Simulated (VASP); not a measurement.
## Driving VASP from ASE on YC2

Do ASE scripts that read YC2 from different structure formats give one answer, and do several routes find one equilibrium volume? All runs use r2SCAN. Left out of this account: 1 further run (self-consistent run: a reference on another mesh). The start is a cell from a database of measured crystal structures.

Method: r2SCAN; plane waves and PAW (Y_sv, C), in VASP 6.6.1.

## (1) Starting point

Symmetry: I4/mmm, No. 139, tetragonal system. Conventional cell: a = 3.677 Å, b = 3.677 Å, c = 6.188 Å, α = 90.00°, β = 90.00°, γ = 90.00°. Nearest to Y lie 10 C at 2.44 to 2.68 Å. Nearest to C lie 1 C at 1.30 Å and 5 Y at 2.44 to 2.68 Å. Farther neighbours are not listed.

Structure file:

```xyz
3
Lattice="-1.8385 1.8385 3.0941 1.8385 -1.8385 3.0941 1.8385 1.8385 -3.0941" Properties=species:S:1:pos:R:3 pbc="T T T"
Y     0.0000    0.0000    0.0000
C     0.0000    0.0000    2.4450
C     0.0000    0.0000    3.7432
```

## (2) Total energy, forces and stress (r2SCAN, through ASE)

A single point through ASE, with the structure typed into the script.

The input, run.py:

```python
import numpy as np
from ase.calculators.vasp import Vasp
from ase import Atoms
from ase.dft.bandgap import bandgap

atoms = Atoms(['Y', 'C', 'C'],
              cell=[[-1.83855, 1.83855, 3.0941], [1.83855, -1.83855, 3.0941], [1.83855, 1.83855, -3.0941]],
              scaled_positions=[[0.0, 0.0, 0.0], [0.3951, 0.3951, 0.0], [0.6049, 0.6049, 0.0]],
              pbc=True)

calc = Vasp(
    xc='r2scan',
    pp='PBE',
    prec='Accurate',
    encut=520,
    ediff=1e-06,
    nelm=100,
    ismear=-1,
    sigma=0.05,
    lreal=False,
    algo='Normal',
    lasph=True,
    nbands=15,
    lorbit=11,
    lwave=False,
    lcharg=False,
    kpar=4,
    isif=2,
    pp_version='64',
    setups={'Y': '_sv', 'C': ''},
    kpts=(11, 11, 11),
    gamma=True,
    txt='vasp.out',
)
atoms.calc = calc

print("energy (eV):", round(atoms.get_potential_energy(), 6))
print("Fermi level (eV):", round(calc.get_fermi_level(), 4))
print("forces (eV/A):")
print(np.round(atoms.get_forces(), 4))
print("stress (GPa, Voigt, tension positive):", np.round(atoms.get_stress() * 160.21766, 3))
gap, p1, p2 = bandgap(calc, direct=False)
print("gap on the mesh (eV):", round(gap, 4))
```

PAW data sets: Y_sv and C (PBE family, release 64).

On the command line:

```
$ export ASE_VASP_COMMAND="mpirun -np 4 vasp_std"
$ python run.py
```

What it wrote:

```text
energy (eV): -41.291176
Fermi level (eV): 5.1883
forces (eV/A):
[[-0.    -0.     0.   ]
 [ 0.     0.     0.175]
 [-0.    -0.    -0.175]]
stress (GPa, Voigt, tension positive): [ 0.102  0.102  1.085 -0.    -0.    -0.   ]
gap on the mesh (eV): 0.0
```

Elapsed: 65 s, on 4 MPI ranks of Intel Xeon Platinum 8488C (Sapphire Rapids), shared host; peak memory 0.94 GiB; 4.2 min of CPU time.

The logs omit lines about the potential files and the build; timing stands in the text.

ASE turned this into the INCAR:

```
ENCUT = 520.000000
SIGMA = 0.050000
EDIFF = 1.00e-06
ALGO = Normal
METAGGA = R2SCAN
PREC = Accurate
ISIF = 2
ISMEAR = -1
KPAR = 4
LORBIT = 11
NBANDS = 15
NELM = 100
LASPH = .TRUE.
LCHARG = .FALSE.
LWAVE = .FALSE.
LREAL = .FALSE.
```

ASE turned this into the KPOINTS:

```
KPOINTS created by Atomic Simulation Environment
0
Gamma
11 11 11
0 0 0
```

VASP's own log, vasp.out:

```text
[banner, memory and clock lines left out]
running    4 mpi-ranks, on    1 nodes
 distrk:  each k-point on    1 cores,    4 groups
 distr:  one band on    1 cores,    1 groups

 POSCAR found type information on POSCAR Y C
 POSCAR found :  2 types and       3 ions
|                                                                             |
|               ----> ADVICE to this user running VASP <----                  |
|                                                                             |
|     You enforced a specific xc type in the INCAR file but a different       |
|     [... a line on the potential file left out ...]
|     I HOPE YOU KNOW WHAT YOU ARE DOING!                                     |
|                                                                             |

 LDA part: xc-table for (None), standard interpolation
 POSCAR, INCAR and KPOINTS ok, starting setup
 FFT: planning ... GRIDC
 FFT: planning ... GRID_SOFT
 FFT: planning ... GRID
 WAVECAR not read
 entering main loop
       N       E                     dE             d eps       ncg     rms          rms(c)
DAV:   1     0.427957942355E+02    0.42796E+02   -0.99272E+03  3780   0.122E+03
DAV:   2    -0.454256339694E+02   -0.88221E+02   -0.85183E+02  4925   0.246E+02
DAV:   3    -0.492894052963E+02   -0.38638E+01   -0.38401E+01  5632   0.439E+01
DAV:   4    -0.493929682679E+02   -0.10356E+00   -0.10350E+00  4914   0.675E+00
DAV:   5    -0.493949297312E+02   -0.19615E-02   -0.19612E-02  5402   0.764E-01    0.270E+01
DAV:   6    -0.414572159986E+02    0.79377E+01   -0.71500E+00  5397   0.207E+01    0.220E+01
DAV:   7    -0.412915443033E+02    0.16567E+00   -0.30280E+00  4845   0.109E+01    0.136E+01
DAV:   8    -0.413796795983E+02   -0.88135E-01   -0.10932E+00  4137   0.594E+00    0.386E+00
DAV:   9    -0.412920572613E+02    0.87622E-01   -0.40532E-01  4235   0.347E+00    0.283E-01
DAV:  10    -0.412934829727E+02   -0.14257E-02   -0.14966E-02  4976   0.917E-01    0.672E-01
DAV:  11    -0.412935025212E+02   -0.19549E-04   -0.75079E-04  4947   0.239E-01    0.207E-01
DAV:  12    -0.412933110294E+02    0.19149E-03   -0.75707E-04  4294   0.157E-01    0.188E-02
DAV:  13    -0.412933113387E+02   -0.30926E-06   -0.38446E-05  5245   0.501E-02    0.124E-02
DAV:  14    -0.412933107005E+02    0.63813E-06   -0.27747E-06  4564   0.102E-02
   1 F= -.41293311E+02 E0= -.41291176E+02  d E =-.426892E-02
```

From OUTCAR (step 2):

```text
ion  position               nearest neighbor table
   1  0.000  0.000  0.000-   2 2.44   3 2.44   3 2.68   3 2.68   2 2.68   2 2.68   3 2.68   3 2.68
                             2 2.68   2 2.68
   2  0.395  0.395  0.000-   3 1.30   1 2.44   1 2.68   1 2.68   1 2.68   1 2.68
   3  0.605  0.605  0.000-   2 1.30   1 2.44   1 2.68   1 2.68   1 2.68   1 2.68

  LATTYP: Found a body centered tetragonal cell.
 ALAT       =     3.6771000000
 C/A-ratio  =     1.6829022871

 Subroutine GETGRP returns: Found 16 space group operations
 (whereof 16 operations were pure point group operations)

The static configuration has the point symmetry D_4h.

 Found    126 irreducible k-points:

   k-points           NKPTS =    126   k-points in BZ     NKDIM =    126   number of bands    NBANDS=     15

   dimension x,y,z NGX =    30 NGY =   30 NGZ =   30
   dimension x,y,z NGXF=    60 NGYF=   60 NGZF=   60

   ENCUT  =  520.0 eV  38.22 Ry    6.18 a.u.   7.51  7.51  7.51*2*pi/ulx,y,z

   NELECT =      19.0000    total number of electrons

 k-points in reciprocal lattice and weights: KPOINTS created by Atomic Simulation Env
   0.00000000  0.00000000  0.00000000       0.001
   0.09090909  0.00000000 -0.00000000       0.006
   0.18181818  0.00000000  0.00000000       0.006
   0.27272727  0.00000000  0.00000000       0.006
   0.36363636  0.00000000 -0.00000000       0.006
   0.45454545  0.00000000 -0.00000000       0.006
   0.09090909  0.09090909 -0.00000000       0.006
   0.18181818  0.09090909  0.00000000       0.012
   0.27272727  0.09090909  0.00000000       0.012
[...]
-0.45454545  0.45454545  0.45454545       0.003
  -0.45454545 -0.45454545  0.45454545       0.002

 average (electrostatic) potential at core
       1 -39.8535       2 -51.8761       3 -51.8761

 E-fermi :   5.1883

 k-point     1 :       0.0000    0.0000    0.0000
  band No.  band energies     occupation
    ...
      7      -0.3174      2.00000
      8       1.5560      2.00000
      9       1.5560      2.00000
     10       4.6054      1.99998
     11       4.6054      1.99998
     12       5.7701      0.00002
     13       7.8976      0.00000
     14       8.2918      0.00000
     15      13.4159      0.00000

 k-point     2 :       0.0909    0.0000   -0.0000
  band No.  band energies     occupation
    ...
      7      -0.0456      2.00000
      8       1.3266      2.00000
      9       1.3746      2.00000
     10       4.7270      1.99980
     11       4.7701      1.99953
     12       5.9578      0.00000
     13       8.2021      0.00000
     14       8.5975      0.00000
     15      13.1812      0.00000

 k-point     3 :       0.1818    0.0000    0.0000
  band No.  band energies     occupation
    ...
      7       0.2591      2.00000
      8       0.9174      2.00000
      9       0.9547      2.00000
     10       5.0806      1.79187
     11       5.2241      0.65648
     12       6.4664      0.00000
     13       8.9760      0.00000
     14       9.4069      0.00000
     15      12.2614      0.00000

  Total       -0.0267609     -0.0267609     -0.2833895      0.0000000     -0.0000000      0.0000000
  in kB       -1.0248636     -1.0248636    -10.8529839      0.0000000     -0.0000000      0.0000000
  external PRESSURE =      -4.3009037 kB  Pullay stress =       0.0000000 kB

  energy-cutoff  :      520.00
  volume of cell :       41.84
      direct lattice vectors                 reciprocal lattice vectors
    -1.838550000  1.838550000  3.094100000     0.000000000  0.271953442  0.161597880
     1.838550000 -1.838550000  3.094100000     0.271953442  0.000000000  0.161597880
     1.838550000  1.838550000 -3.094100000     0.271953442  0.271953442  0.000000000

 POSITION                                       TOTAL-FORCE (eV/Angst)
 -----------------------------------------------------------------------------------
      0.00000      0.00000      0.00000        -0.000000     -0.000000      0.000000
      0.00000      0.00000      2.44496         0.000000      0.000000      0.175033
      0.00000      0.00000      3.74324        -0.000000     -0.000000     -0.175033
 -----------------------------------------------------------------------------------
    total drift:                                0.000000      0.000000      0.000000

  FREE ENERGIE OF THE ION-ELECTRON SYSTEM (eV)
  ---------------------------------------------------
  free  energy   TOTEN  =       -41.2933107005 eV

  energy  without entropy=      -41.2890417773  energy(sigma->0) =      -41.29117624

 total charge
# of ion       s       p       d       f       tot
--------------------------------------------------
    1        2.144   6.397   0.962   0.072   9.576
    2        0.931   1.588   0.000   0.000   2.518
    3        0.931   1.588   0.000   0.000   2.518
--------------------------------------------------
tot          4.006   9.572   0.962   0.072  14.613

[... 3 further parts left out ...]
```

This run has no spin polarisation. Its electron count is odd, so without a moment it is a metal by construction. The PAW data sets were made with PBE, which is usual practice but a small mismatch for other functionals.

This step gave:

```
electronic steps        : 14
electrons               : 19
bands                   : 15
irreducible k points    : 126
symmetry operations     : 16
free energy (TOTEN)     : -41.29 eV
energy at zero smearing : -41.29 eV
Fermi energy            : 5.188 eV
pressure                : -0.4301 GPa
metallic                : yes
```

Force by atom:

```csv
atom,x (eV/Å),y (eV/Å),z (eV/Å),size
Y1,0.000,0.000,0.000,0.000
C2,0.000,0.000,0.175,0.175
C3,0.000,0.000,-0.175,0.175
```

The pressure is -0.43 GPa and the largest force 0.175 eV/Å, so the cell is not at a minimum at these settings.

## (3) Total energy, forces and stress (r2SCAN, through ASE), try 2

System of this step: YC2. The structure is tetragonal, space group I4/mmm (No. 139). Conventional cell: a = 3.677 Å, b = 3.677 Å, c = 6.188 Å, α = 90.00°, β = 90.00°, γ = 90.00°. Nearest to Y lie 10 C at 2.44 to 2.68 Å. Nearest to C lie 1 C at 1.30 Å and 5 Y at 2.44 to 2.68 Å. Farther neighbours are not listed.

The single point through ASE, with the structure read from a CIF with its space group. The file expands to the conventional cell of 6 atoms, on a 6×6×4 mesh.

run.py, as its differences from that of step 2:

```diff
@@ -2,9 +2,6 @@
 from ase.calculators.vasp import Vasp
-from ase import Atoms
+from ase.io import read
 from ase.dft.bandgap import bandgap
 
-atoms = Atoms(['Y', 'C', 'C'],
-              cell=[[-1.83855, 1.83855, 3.0941], [1.83855, -1.83855, 3.0941], [1.83855, 1.83855, -3.0941]],
-              scaled_positions=[[0.0, 0.0, 0.0], [0.3951, 0.3951, 0.0], [0.6049, 0.6049, 0.0]],
-              pbc=True)
+atoms = read('YC2.cif')
 
@@ -22,3 +19,3 @@
     lasph=True,
-    nbands=15,
+    nbands=25,
     lorbit=11,
@@ -30,3 +27,3 @@
     setups={'Y': '_sv', 'C': ''},
-    kpts=(11, 11, 11),
+    kpts=(6, 6, 4),
     gamma=True,
```

The input, YC2.cif:

```cif
data_YC2
_cell_length_a 3.67710000
_cell_length_b 3.67710000
_cell_length_c 6.18820000
_cell_angle_alpha 90.00000000
_cell_angle_beta 90.00000000
_cell_angle_gamma 90.00000000
_space_group_name_H-M_alt 'I4/mmm'
_space_group_name_Hall '-I 4 2'
_space_group_IT_number 139
loop_
_space_group_symop_operation_xyz
'x,y,z'
'-x,-y,-z'
'-y,x,z'
'y,-x,-z'
'-x,-y,z'
'x,y,-z'
'y,-x,z'
'-y,x,-z'
'x,-y,-z'
'-x,y,z'
'-y,-x,-z'
'y,x,z'
'-x,y,-z'
'x,-y,z'
'y,x,-z'
'-y,-x,z'
'x+1/2,y+1/2,z+1/2'
'-x+1/2,-y+1/2,-z+1/2'
'-y+1/2,x+1/2,z+1/2'
'y+1/2,-x+1/2,-z+1/2'
'-x+1/2,-y+1/2,z+1/2'
'x+1/2,y+1/2,-z+1/2'
'y+1/2,-x+1/2,z+1/2'
'-y+1/2,x+1/2,-z+1/2'
'x+1/2,-y+1/2,-z+1/2'
'-x+1/2,y+1/2,z+1/2'
'-y+1/2,-x+1/2,-z+1/2'
'y+1/2,x+1/2,z+1/2'
'-x+1/2,y+1/2,-z+1/2'
'x+1/2,-y+1/2,z+1/2'
'y+1/2,x+1/2,-z+1/2'
'-y+1/2,-x+1/2,z+1/2'
loop_
_atom_site_label
_atom_site_type_symbol
_atom_site_symmetry_multiplicity
_atom_site_Wyckoff_symbol
_atom_site_fract_x
_atom_site_fract_y
_atom_site_fract_z
_atom_site_occupancy
Y1 Y 2 a 0.0000000000 0.0000000000 0.0000000000 1
C1 C 4 e 0.0000000000 0.0000000000 0.3951000000 1
```

What it wrote:

```text
energy (eV): -82.550606
Fermi level (eV): 5.2321
forces (eV/A):
[[ 0.      0.      0.    ]
 [-0.     -0.      0.    ]
 [ 0.      0.      0.0876]
 [ 0.     -0.     -0.0876]
 [-0.      0.      0.0876]
 [ 0.     -0.     -0.0876]]
stress (GPa, Voigt, tension positive): [-0.008 -0.008  0.812 -0.     0.    -0.   ]
gap on the mesh (eV): 0.0
```

Wall time 48 s (4 MPI ranks); peak memory 0.85 GiB.

The INCAR that ASE wrote:

```
ENCUT = 520.000000
SIGMA = 0.050000
EDIFF = 1.00e-06
ALGO = Normal
METAGGA = R2SCAN
PREC = Accurate
ISIF = 2
ISMEAR = -1
KPAR = 4
LORBIT = 11
NBANDS = 25
NELM = 100
LASPH = .TRUE.
LCHARG = .FALSE.
LWAVE = .FALSE.
LREAL = .FALSE.
```

The KPOINTS that ASE wrote:

```
KPOINTS created by Atomic Simulation Environment
0
Gamma
6 6 4
0 0 0
```

VASP's own log, vasp.out:

```text
[banner, memory and clock lines left out]
running    4 mpi-ranks, on    1 nodes
 distrk:  each k-point on    1 cores,    4 groups
 distr:  one band on    1 cores,    1 groups

 POSCAR found type information on POSCAR Y C
 POSCAR found :  2 types and       6 ions
 [... a notice as in an earlier step ...]

 LDA part: xc-table for (None), standard interpolation
 POSCAR, INCAR and KPOINTS ok, starting setup
 FFT: planning ... GRIDC
 FFT: planning ... GRID_SOFT
 FFT: planning ... GRID
 WAVECAR not read
 entering main loop
       N       E                     dE             d eps       ncg     rms          rms(c)
DAV:   1     0.141332900027E+03    0.14133E+03   -0.20312E+04  1500   0.152E+03
DAV:   2    -0.833287141464E+02   -0.22466E+03   -0.21945E+03  1835   0.324E+02
DAV:   3    -0.980526982009E+02   -0.14724E+02   -0.14633E+02  2508   0.667E+01
DAV:   4    -0.987634117401E+02   -0.71071E+00   -0.70932E+00  2216   0.123E+01
DAV:   5    -0.987783728090E+02   -0.14961E-01   -0.14958E-01  2294   0.171E+00    0.382E+01
DAV:   6    -0.828552780318E+02    0.15923E+02   -0.15223E+01  1900   0.249E+01    0.303E+01
DAV:   7    -0.826852862514E+02    0.16999E+00   -0.10039E+01  1960   0.158E+01    0.177E+01
DAV:   8    -0.828979607083E+02   -0.21267E+00   -0.57285E+00  1810   0.105E+01    0.853E+00
DAV:   9    -0.825519428568E+02    0.34602E+00   -0.16165E+00  1863   0.548E+00    0.376E-01
DAV:  10    -0.825609663730E+02   -0.90235E-02   -0.84020E-02  2163   0.143E+00    0.120E+00
DAV:  11    -0.825609271791E+02    0.39194E-04   -0.96042E-04  2097   0.215E-01    0.139E+00
DAV:  12    -0.825599902335E+02    0.93695E-03   -0.74483E-03  1840   0.522E-01    0.199E-01
DAV:  13    -0.825600126978E+02   -0.22464E-04   -0.58049E-04  2026   0.160E-01    0.689E-02
DAV:  14    -0.825600202242E+02   -0.75264E-05   -0.77887E-05  2751   0.404E-02    0.190E-02
DAV:  15    -0.825600177058E+02    0.25184E-05   -0.58190E-06  1846   0.135E-02    0.274E-02
DAV:  16    -0.825600151220E+02    0.25838E-05   -0.20773E-06  1479   0.108E-02    0.853E-03
DAV:  17    -0.825600147973E+02    0.32470E-06   -0.45839E-07  1145   0.440E-03
   1 F= -.82560015E+02 E0= -.82550606E+02  d E =-.188178E-01
```

OUTCAR, selected parts (step 3):

```text
  LATTYP: Found a simple tetragonal cell.
 ALAT       =     3.6771000000
 C/A-ratio  =     1.6829022871

The static configuration has the point symmetry D_4h.

 Found     30 irreducible k-points:

   k-points           NKPTS =     30   k-points in BZ     NKDIM =     30   number of bands    NBANDS=     25

   dimension x,y,z NGX =    28 NGY =   28 NGZ =   48
   dimension x,y,z NGXF=    56 NGYF=   56 NGZF=   96

   ENCUT  =  520.0 eV  38.22 Ry    6.18 a.u.   6.84  6.84 11.51*2*pi/ulx,y,z

   NELECT =      38.0000    total number of electrons

 E-fermi :   5.2321

 k-point     1 :       0.0000    0.0000    0.0000
  band No.  band energies     occupation
    ...
     17       1.5602      2.00000
     18       2.0410      2.00000
     19       4.4620      2.00000
     20       4.6089      1.99999
     21       4.6089      1.99999
     22       5.7635      0.00005
     23       7.8949      0.00000
     24       8.2794      0.00000
     25       9.2211      0.00000

 k-point     2 :       0.1667    0.0000    0.0000
  band No.  band energies     occupation
    ...
     16       1.0127      2.00000
     17       1.1101      2.00000
     18       1.8772      2.00000
     19       4.7359      1.99990
     20       4.8682      1.99862
     21       5.3119      0.33737
     22       6.4515      0.00000
     23       8.7532      0.00000
     24       9.2003      0.00000
     25       9.5213      0.00000

  Total        0.0041482      0.0041482     -0.4241610      0.0000000      0.0000000     -0.0000000
  in kB        0.0794318      0.0794318     -8.1220588      0.0000000      0.0000000     -0.0000000
  external PRESSURE =      -2.6543984 kB  Pullay stress =       0.0000000 kB

  energy-cutoff  :      520.00
  volume of cell :       83.67
      direct lattice vectors                 reciprocal lattice vectors
     3.677100000  0.000000000  0.000000000     0.271953442  0.000000000  0.000000000
     0.000000000  3.677100000  0.000000000     0.000000000  0.271953442  0.000000000
     0.000000000  0.000000000  6.188200000     0.000000000  0.000000000  0.161597880

 POSITION                                       TOTAL-FORCE (eV/Angst)
 -----------------------------------------------------------------------------------
      0.00000      0.00000      0.00000         0.000000      0.000000      0.000000
      1.83855      1.83855      3.09410        -0.000000     -0.000000      0.000000
      0.00000      0.00000      2.44496         0.000000      0.000000      0.087603
      0.00000      0.00000      3.74324         0.000000     -0.000000     -0.087603
      1.83855      1.83855      5.53906        -0.000000      0.000000      0.087603
      1.83855      1.83855      0.64914         0.000000     -0.000000     -0.087603
 -----------------------------------------------------------------------------------
    total drift:                               -0.000000      0.000000      0.000000

  FREE ENERGIE OF THE ION-ELECTRON SYSTEM (eV)
  ---------------------------------------------------
  free  energy   TOTEN  =       -82.5600147973 eV

  energy  without entropy=      -82.5411970317  energy(sigma->0) =      -82.55060591

 total charge
# of ion       s       p       d       f       tot
--------------------------------------------------
    1        2.144   6.397   0.958   0.073   9.573
    2        2.144   6.397   0.958   0.073   9.573
    3        0.931   1.588   0.000   0.000   2.519
    4        0.931   1.588   0.000   0.000   2.519
    5        0.931   1.588   0.000   0.000   2.519
    6        0.931   1.588   0.000   0.000   2.519
--------------------------------------------------
tot          8.014  19.147   1.916   0.146  29.224

[... 1 part as in an earlier step ...]

[... 7 further parts left out ...]
```

The k-mesh is coarse for a metal.

This step gave:

```
electronic steps        : 17
electrons               : 38
bands                   : 25
irreducible k points    : 30
free energy (TOTEN)     : -82.5600 eV
energy at zero smearing : -82.5506 eV
Fermi energy            : 5.232 eV
pressure                : -0.2654 GPa
```

Force by atom:

```csv
atom,x (eV/Å),y (eV/Å),z (eV/Å),size
Y1,0.0000,0.0000,0.0000,0.0000
Y2,0.0000,0.0000,0.0000,0.0000
C3,0.0000,0.0000,0.0876,0.0876
C4,0.0000,0.0000,-0.0876,0.0876
C5,0.0000,0.0000,0.0876,0.0876
C6,0.0000,0.0000,-0.0876,0.0876
```

The energy lies +5.29 meV an atom from the first script, since this cell and mesh sample the zone at other points.

[end of part 1 of 3]

[Lines on the potential files, build, host, timing and source positions are cut from VASP's logs without a mark.]

[Logs are printed without paths, hosts, clocks, repeated set-up lines and the standing remarks that a program may print on its own settings, such as how far it seeks lower states.]

[Hosts, paths, dates, database ids (printed as entryN), source tags and the programs' standing remarks are cut or masked in the printed files.]

[A measured line is paired with the nearest computed mode of its activity, which favours agreement.]

[In band tables of VASP the shares of atoms and orbitals are scaled to a sum of 1 inside the atoms' spheres.]
